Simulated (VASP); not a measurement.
# Si (P6_3/mmc) in VASP: notebook, part 2 of 2

VASP 6.6.1. The steps go on from the part before.

## Step 6: Single point, RPBE (14.57 Å³/atom)

The input, INCAR:

```
PREC = Accurate
ENCUT = 520
EDIFF = 1E-6
ISMEAR = -1
SIGMA = 0.1
LREAL = F
LASPH = T
NELM = 80
ALGO = Normal
ISIF = 2
LWAVE = F
LCHARG = F
GGA = RP
NBANDS = 11
```

The input, KPOINTS:

```
regular mesh
0
Gamma
  15 15 8
```

The input, POSCAR:

```
Si
1.0
    2.7124274688      0.0000000000      0.0000000000
   -1.3562137344      2.3490310939      0.0000000000
    0.0000000000      0.0000000000      4.5727639650
Si
2
Direct
    0.3333333333      0.6666666667      0.2500000000
    0.6666666667      0.3333333333      0.7500000000
```

Potentials or basis: VASP PAW PBE potentials, release 64 (Si).

Launch:

```console
> cat potpaw_PBE.64/Si/POTCAR > POTCAR
> mpirun -np 1 vasp_std > vasp.out
```

OUTCAR:

```text
PREC = Accurate
   ENCUT = 520
   EDIFF = 1E-6
   ISMEAR = -1
   LREAL = F
   LASPH = T
   NELM = 80
   ISIF = 2
   GGA = RP

 ion  position               nearest neighbor table
   1  0.333  0.667  0.250-   2 2.77   2 2.77   2 2.77   2 2.77   2 2.77   2 2.77
   2  0.667  0.333  0.750-   1 2.77   1 2.77   1 2.77   1 2.77   1 2.77   1 2.77

  LATTYP: Found a hexagonal cell.
 ALAT       =     2.7124274688
 C/A-ratio  =     1.6858566792

  Lattice vectors:

 A1 = (   2.7124274688,   0.0000000000,   0.0000000000)
 A2 = (  -1.3562137344,   2.3490310939,   0.0000000000)
 A3 = (   0.0000000000,   0.0000000000,   4.5727639650)

Analysis of symmetry for initial positions (statically):
=====================================================================
 Subroutine PRICEL returns:
 Original cell was already a primitive cell.

 Routine SETGRP: Setting up the symmetry group for a
 hexagonal supercell.

 Subroutine GETGRP returns: Found 24 space group operations
 (whereof 12 operations were pure point group operations)
 out of a pool of 24 trial point group operations.

The static configuration has the point symmetry D_3d.
 The point group associated with its full space group is D_6h.

Analysis of symmetry for dynamics (positions and initial velocities):
=====================================================================
 Subroutine PRICEL returns:
 Original cell was already a primitive cell.

 Routine SETGRP: Setting up the symmetry group for a
 hexagonal supercell.

 Subroutine GETGRP returns: Found 24 space group operations
 (whereof 12 operations were pure point group operations)
 out of a pool of 24 trial point group operations.

The dynamic configuration has the point symmetry D_3d.
 The point group associated with its full space group is D_6h.

 Subroutine INISYM returns: Found 24 space group operations
 (whereof 12 operations are pure point group operations),
 and found     1 'primitive' translations

----------------------------------------------------------------------------------------

                                     Primitive cell

  volume of cell :      29.1357

  direct lattice vectors                    reciprocal lattice vectors
     2.712427469  0.000000000  0.000000000     0.368673453  0.212853717  0.000000000
    -1.356213734  2.349031094  0.000000000     0.000000000  0.425707434  0.000000000
     0.000000000  0.000000000  4.572763965     0.000000000  0.000000000  0.218686118

  length of vectors
     2.712427469  2.712427469  4.572763965     0.425707434  0.425707434  0.218686118

  position of ions in fractional coordinates (direct lattice)
     0.333333333  0.666666667  0.250000000
     0.666666667  0.333333333  0.750000000

  ion indices of the primitive-cell ions
   primitive index   ion index
                 1           1
                 2           2

----------------------------------------------------------------------------------------

 KPOINTS: regular mesh

Automatic generation of k-mesh.
 Grid dimensions read from file:
 generate k-points for:   15   15    8

 Generating k-lattice:

[... 22 lines left out ...]
  0.266667  0.000000  0.000000      6.000000
  0.333333  0.000000  0.000000      6.000000
[... 16 lines left out ...]
  0.333333  0.200000  0.000000     12.000000
  0.400000  0.200000  0.000000      6.000000
 [... further k-points ...]
   k-points           NKPTS =    135   k-points in BZ     NKDIM =    135   number of bands    NBANDS=     11
   number of dos      NEDOS =    301   number of ions     NIONS =      2
   total plane-waves  NPLWV =  14400
   dimension x,y,z NGX =    20 NGY =   20 NGZ =   36
   dimension x,y,z NGXF=    40 NGYF=   40 NGZF=   72
   ions per type =               2
   NGX,Y,Z   is equivalent  to a cutoff of  12.26, 12.26, 13.09 a.u.
   NGXF,Y,Z  is equivalent  to a cutoff of  24.52, 24.52, 26.18 a.u.
 SYSTEM =  unknown system
   PREC   = accura    normal or accurate (medium, high low for compatibility)
   ISTART =      0    job   : 0-new  1-cont  2-samecut
   ICHARG =      2    charge: 1-file 2-atom 10-const
   ISPIN  =      1    spin polarized calculation?
   LNONCOLLINEAR =      F non collinear calculations
   LSORBIT =      F    spin-orbit coupling
   LASPH  =      T    aspherical Exc in radial PAW
   ENCUT  =  520.0 eV  38.22 Ry    6.18 a.u.   5.04  5.04  8.50*2*pi/ulx,y,z
   NELM   =     80;   NELMIN=  2; NELMDL= -5     # of ELM steps
   EDIFF  = 0.1E-05   stopping-criterion for ELM
   LREAL  =      F    real-space projection
   EDIFFG = 0.1E-04   stopping-criterion for IOM
   NSW    =      0    number of steps for IOM
   IBRION =     -1    ionic relax: 0-MD 1-quasi-New 2-CG
   NFREE  =      0    steps in history (QN), initial steepest desc. (CG)
   ISIF   =      2    stress and relaxation
   ISYM   =      2    0-nonsym 1-usesym 2-fastsym
   POTIM  = 0.5000    time-step for ionic-motion
   TEBEG  =    0.0;   TEEND  =   0.0 temperature during run
   PSTRESS=    0.0 pullay stress
   NELECT =       8.0000    total number of electrons
   NUPDOWN=      -1.0000    fix difference up-down
   EMIN   =  10.00;   EMAX   =-10.00  energy-range for DOS
   EFERMI =   0.00;   METHOD = LEGACY
   ISMEAR =    -1;   SIGMA  =   0.10  broadening in eV -4-tet -1-fermi 0-gaus
   EFERMI_NEDOS =   21; number of points for ismear=-14 and -15
   IALGO  =     38    algorithm
   IMIX   =      4    mixing-type and parameters
     AMIX     =   0.40;   BMIX     =  1.00
     AMIX_MAG =   1.60;   BMIX_MAG =  1.00
  volume/ion in A,a.u.               =      14.57        98.31
  Fermi-wavevector in a.u.,A,eV,Ry     =   1.064052  2.010767 15.404612  1.132207
  Thomas-Fermi vector in A             =   2.199558
   LORBIT       =      0    0 simple, 1 ext, 2 COOP (PROOUT), +10 PAW based schemes
   GGA     = RP    functional components
   LHFCALC =     F    Hartree Fock is set to
   AEXX    =    0.0000 exact exchange contribution
   IVDW    =     0    specifies the selected vdW correction
   LEPSILON=     F    determine dielectric tensor
   LRPA    =     F    only Hartree local field effects (RPA)
 non-spin polarized calculation
  energy-cutoff  :      520.00
  volume of cell :       29.14
 maximum number of plane-waves:       801
   NGX = 11   NGY = 11   NGZ = 17

 number of electron       8.0000000 magnetization

 Free energy of the ion-electron system (eV)
  ---------------------------------------------------
  ext. energy  EPLUGINS =         0.00000000
  ---------------------------------------------------
  free energy    TOTEN  =        -9.26180952 eV

  energy without entropy =       -9.23470806  energy(sigma->0) =       -9.24825879

 E-fermi :  10.1686     XC(G=0): -11.1562

 val. band max:       10.1616369998   @ k =   0.3333   0.3333   0.0000
 cond. band min:      10.1819251983   @ k =   0.4000   0.0000   0.1250
 fundamental gap:      0.0202881985
 Fermi energy:        10.1685599384

 k-point     1 :       0.0000    0.0000    0.0000
  band No.  band energies     occupation
      1      -4.2404      2.00000
      2       2.1337      2.00000
      3       3.1036      2.00000
      4      18.8106      0.00000
      5      18.8106      0.00000
      6      20.1398      0.00000
      7      20.1398      0.00000
      8      20.6474      0.00000
      9      21.0508      0.00000
     10      23.1175      0.00000
     11      23.8646      0.00000
[... 309 lines left out ...]
 k-point    24 :       0.4000    0.2000    0.0000
  band No.  band energies     occupation
      1       2.7192      2.00000
      2       3.3168      2.00000
      3       8.0854      2.00000
      4       9.0376      1.99998
      5       9.3278      1.99955
      6       9.4269      1.99880
      7      10.7501      0.00595
      8      13.9949      0.00000
      9      15.6929      0.00000
     10      22.5987      0.00000
     11      26.5138      0.00000

 [... further k-points ...]

------------------------ aborting loop because EDIFF is reached ----------------------------------------

  FORCE on cell =-STRESS in cart. coord.  units (eV):
  Direction    XX          YY          ZZ          XY          YZ          ZX
  --------------------------------------------------------------------------------------
  -------------------------------------------------------------------------------------
  Total       -0.2069914     -0.2069914      0.0311571      0.0000000     -0.0000000      0.0000000
  in kB      -11.3824901    -11.3824901      1.7133346      0.0000000     -0.0000000      0.0000000
  external PRESSURE =      -7.0172152 kB  Pullay stress =       0.0000000 kB

 VOLUME and BASIS-vectors are now :
 -----------------------------------------------------------------------------
  energy-cutoff  :      520.00
  volume of cell :       29.14
      direct lattice vectors                 reciprocal lattice vectors
     2.712427469  0.000000000  0.000000000     0.368673453  0.212853717  0.000000000
    -1.356213734  2.349031094  0.000000000     0.000000000  0.425707434  0.000000000
     0.000000000  0.000000000  4.572763965     0.000000000  0.000000000  0.218686118

 POSITION                                       TOTAL-FORCE (eV/Angst)
 -----------------------------------------------------------------------------------
     -0.00000      1.56602      1.14319        -0.000000     -0.000000      0.000000
      1.35621      0.78301      3.42957         0.000000      0.000000      0.000000
 -----------------------------------------------------------------------------------
    total drift:                               -0.000000      0.000000      0.000000

  FREE ENERGIE OF THE ION-ELECTRON SYSTEM (eV)
  ---------------------------------------------------
  free  energy   TOTEN  =        -9.2618095177 eV

  energy  without entropy=       -9.2347080581  energy(sigma->0) =       -9.24825879
```

stdout:

```text
POSCAR found type information on POSCAR Si
 POSCAR found :  1 types and       2 ions
 scaLAPACK will be used
 -----------------------------------------------------------------------------
|                                                                             |
|                                                                             |
|     You enforced a specific xc type in the INCAR file but a different       |
|     I HOPE YOU KNOW WHAT YOU ARE DOING!                                     |
|                                                                             |
 -----------------------------------------------------------------------------

 LDA part: xc-table for (Slater+PW92), standard interpolation
 POSCAR, INCAR and KPOINTS ok, starting setup
 FFT: planning ... GRIDC
 FFT: planning ... GRID_SOFT
 FFT: planning ... GRID
 WAVECAR not read
 entering main loop
```

Wall time 27 s (1 thread of AMD EPYC 9R45 (Zen 5), shared host); peak memory 0.12 GiB.

Results:

```yaml
Free_energy: -9.2618 eV
Pressure: -0.7 GPa
Band_gap_on_the_k_mesh: zero (bands 4 and 5 overlap by 12.20 eV)
```

Stress tensor (GPa, compression positive):
```
-1.14  0.00  0.00
 0.00 -1.14  0.00
 0.00  0.00  0.17
```

Caveat: the PAW data sets were made with another functional, which shifts forces and pressure a little.

## Step 7: Summary

| cell | k mesh | gap on the mesh (eV) | pressure (GPa) |
| --- | --- | --- | --- |
| a = 2.712, b = 2.712, c = 4.573 Å, angles 90.0, 90.0, 120.0°, 2 atoms | 13 × 13 × 7 | none | -0.5 |
| a = 2.599, b = 2.599, c = 4.382 Å, angles 90.0, 90.0, 120.0°, 2 atoms | 15 × 15 × 8 | none | 13.4 |
| a = 2.638, b = 2.638, c = 4.447 Å, angles 90.0, 90.0, 120.0°, 2 atoms | 15 × 15 × 8 | none | 7.5 |
| a = 2.676, b = 2.676, c = 4.511 Å, angles 90.0, 90.0, 120.0°, 2 atoms | 15 × 15 × 8 | none | 2.9 |
| a = 2.712, b = 2.712, c = 4.573 Å, angles 90.0, 90.0, 120.0°, 2 atoms | 15 × 15 × 8 | none | -0.7 |

Alike in all rows: task single point; level RPBE; potentials or basis VASP PAW PBE potentials, release 64 (Si); no spin polarisation; cutoff (eV) 520; smearing fermi-dirac 0.1 eV.

Caveats: the PAW data sets were made with another functional, which shifts forces and pressure a little; the cell stands under pressure (at least some runs).

Absolute energies hang on the potentials; compare differences alone.
